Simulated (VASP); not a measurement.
Computed with LDA (Ceperley-Alder, Perdew-Zunger), VASP's LDA PAW potentials (set 64) (plane waves; VASP).

VASP input:

**KPOINTS**
```
k-points along high-symmetry lines
15
Line-mode
Reciprocal
  0.000000   0.000000   0.000000 ! GAMMA
  0.000000   0.500000   0.000000 ! X

  0.000000   0.500000   0.000000 ! X
  0.500000   0.500000   0.000000 ! M

  0.500000   0.500000   0.000000 ! M
  0.000000   0.000000   0.000000 ! GAMMA

  0.000000   0.000000   0.000000 ! GAMMA
  0.500000   0.500000   0.500000 ! R

  0.500000   0.500000   0.500000 ! R
  0.000000   0.500000   0.000000 ! X

  0.500000   0.500000   0.500000 ! R
  0.500000   0.500000   0.000000 ! M
```

POSCAR:
```
CoGa
1
    2.8095444446     0.0000000000     0.0000000000
    0.0000000000     2.8095444446     0.0000000000
    0.0000000000     0.0000000000     2.8095444446
Ga Co
1 1
Direct
  0.5000000000   0.5000000000   0.5000000000
  0.0000000000   0.0000000000   0.0000000000
```

### INCAR
```
! general
SYSTEM   =  CoGa
PREC     =  Accurate
ENCUT    =  400   ! plane-wave cut-off (eV)
LREAL    =  .FALSE.   ! projection in real space or not
LASPH    =  .TRUE.
ICHARG   =  11

! electronic loop
EDIFF    =  1E-7   ! SCF stop (eV)
NELM     =  100   ! most electronic steps
ALGO     =  Normal
LMAXMIX  =  4

! smearing
ISMEAR   =  0
SIGMA    =  0.05   ! width (eV)

! output
LWAVE    =  .FALSE.
LCHARG   =  .FALSE.
LORBIT   =  11
```

POTCAR, in this order: Ga_d Co (LDA.64 set). Program: vasp_std. Read from the step before: CHGCAR.

What VASP printed:

**OUTCAR**
```
 ion  position               nearest neighbor table
   1  0.500  0.500  0.500-   2 2.43   2 2.43   2 2.43   2 2.43   2 2.43   2 2.43   2 2.43   2 2.43
  LATTYP: Found a simple cubic cell.
 ALAT       =     2.8095444446
 Subroutine PRICEL returns:
 Original cell was already a primitive cell.
 Subroutine GETGRP returns: Found 48 space group operations
The static configuration has the point symmetry O_h .
The dynamic configuration has the point symmetry O_h .
 Subroutine INISYM returns: Found 48 space group operations
   k-points           NKPTS =     90   k-points in BZ     NKDIM =     90   number of bands    NBANDS=     15
   number of dos      NEDOS =    301   number of ions     NIONS =      2
   total plane-waves  NPLWV =   5832
   dimension x,y,z NGX =    18 NGY =   18 NGZ =   18
   dimension x,y,z NGXF=    36 NGYF=   36 NGZF=   36
   ions per type =               1   1
   PREC   = accura    normal or accurate (medium, high low for compatibility)
   ISTART =      0    job   : 0-new  1-cont  2-samecut
   ICHARG =     11    charge: 1-file 2-atom 10-const
   ISPIN  =      1    spin polarized calculation?
   LNONCOLLINEAR =      F non collinear calculations
   LSORBIT =      F    spin-orbit coupling
   INIWAV =      1    electr: 0-lowe 1-rand  2-diag
   ENCUT  =  400.0 eV  29.40 Ry    5.42 a.u.   4.58  4.58  4.58*2*pi/ulx,y,z
   NELM   =    100;   NELMIN=  2; NELMDL= -5     # of ELM steps
...
```

**OSZICAR**
```
       N       E                     dE             d eps       ncg     rms          rms(c)
DAV:   1     0.839194272571E+02    0.83919E+02   -0.94078E+03  2964   0.227E+03
DAV:   2    -0.748794465132E+01   -0.91407E+02   -0.89047E+02  2784   0.316E+02
DAV:   3    -0.113593143853E+02   -0.38714E+01   -0.38411E+01  3386   0.724E+01
DAV:   4    -0.114144523613E+02   -0.55138E-01   -0.55127E-01  3692   0.767E+00
DAV:   5    -0.114155778586E+02   -0.11255E-02   -0.11255E-02  3439   0.911E-01
DAV:   6    -0.114156432873E+02   -0.65429E-04   -0.65428E-04  3992   0.155E-01
DAV:   7    -0.114156437536E+02   -0.46636E-06   -0.46723E-06  3347   0.140E-02
DAV:   8    -0.114156437632E+02   -0.96047E-08   -0.82056E-08  2777   0.177E-03
   1 F= -.11415644E+02 E0= -.11414369E+02  d E =-.254903E-02
```

**OUTCAR**
```
 val. band max:       10.5725303852   @ k =   0.2500   0.5000   0.0000

 cond. band min:      10.5978620578   @ k =   0.2143   0.5000   0.0000



 k-point     1 :       0.0000    0.0000    0.0000
  band No.  band energies     occupation
      1      -4.8563      2.00000
      2      -4.8563      2.00000
      3      -4.4364      2.00000
      4      -4.4364      2.00000
      5      -4.4364      2.00000
      6      -2.1427      2.00000
      7       7.6945      2.00000
      8       7.6945      2.00000
      9       9.7461      2.00000
     10       9.7461      2.00000
     11       9.7461      2.00000
     12      15.9568      0.00000
     13      15.9568      0.00000
     14      15.9568      0.00000
     15      22.2121      0.00000

 k-point     2 :       0.0000    0.0357    0.0000
  band No.  band energies     occupation
      1      -4.8558      2.00000
      2      -4.8525      2.00000
      3      -4.4382      2.00000
      4      -4.4382      2.00000
      5      -4.4364      2.00000
      6      -2.1173      2.00000
      7       7.6909      2.00000
      8       7.6968      2.00000
      9       9.7266      2.00000
     10       9.7266      2.00000
     11       9.7457      2.00000
     12      15.7483      0.00000
     13      16.0038      0.00000
     14      16.0038      0.00000
     15      22.2154      0.00000

 k-point     3 :       0.0000    0.0714    0.0000
  band No.  band energies     occupation
      1      -4.8531      2.00000
      2      -4.8405      2.00000
      3      -4.4425      2.00000
      4      -4.4425      2.00000
      5      -4.4353      2.00000
      6      -2.0408      2.00000
      7       7.6787      2.00000
      8       7.7045      2.00000
      9       9.6713      2.00000
     10       9.6713      2.00000
     11       9.7456      2.00000
     12      15.2051      0.00000
     13      16.1430      0.00000
     14      16.1430      0.00000
     15      22.2255      0.00000

...
```

The density is held fixed in this step, so its total energy and stress have no physical meaning. CoGa is a metal here: the printed valence band maximum and conduction band minimum are only the levels just below and above the Fermi level at the sampled k-points, not the edges of a gap.

The compound is CoGa in the CsCl type structure. It was relaxed first, which changed the volume by -7 %. The run is not spin-polarised, so no magnetic state was tried.
